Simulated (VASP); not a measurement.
Consider the following.

```xyz
2
Lattice="0.0000 2.7501 2.7501 2.7501 0.0000 2.7501 2.7501 2.7501 0.0000" Properties=species:S:1:pos:R:3 pbc="T T T"
V      0.0000     0.0000     0.0000
Si     1.3750     1.3750     1.3750
```

Method: r2SCAN meta-GGA, VASP's PBE PAW potentials (set 64) (plane waves; VASP 6.6.1). Run with 400 eV cut-off, 13×13×13 Γ-centred mesh, tetrahedra with Blöchl corrections, potentials V_sv Si.

Task: The job: VSi (relaxed from the zinc blende structure, space group F-43m), 2 atoms, r2SCAN, static run, 400 eV, 13×13×13 Γ-centred mesh, without spin polarisation, with bands along a high-symmetry path as well. Roughly how much core time does it take on a busy server core?

Result: About 2 core-minutes (one run on a shared machine, a rough figure). It had 84 irreducible k-points, 12 bands, up to 769 plane waves and 25 electronic steps.

The structure was generated: VSi was put into the zinc blende type (F-43m), which need not be its known phase. It was relaxed first, which changed the volume by -27 %.
